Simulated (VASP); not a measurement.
Consider the following.

```xyz
2
Lattice="0.0000 2.3288 2.3288 2.3288 0.0000 2.3288 2.3288 2.3288 0.0000" Properties=species:S:1:pos:R:3 pbc="T T T"
Nb     0.0000     0.0000     0.0000
C      2.3288     2.3288     2.3288
```

Computed with vdW-DF2, VASP's PBE PAW potentials (set 64) (plane waves; VASP 6.6.1). Settings: 520 eV cut-off, 14×14×14 Γ-centred mesh, first-order Methfessel-Paxton smearing of 0.10 eV, potentials Nb_sv C.

**Question.** Give the stress tensor in GPa (positive for a compressed cell).

**Answer.** 
```
-13.27    0.00    0.00
  0.00  -13.27    0.00
  0.00    0.00  -13.27
```
The pressure is its mean diagonal, -13.27 GPa.

The compound is NbC in the rock salt structure. This cell is one point of a volume scan, at 1.06 of the reference volume. The electron count is odd and the run is not spin-polarised, which forces a metal.
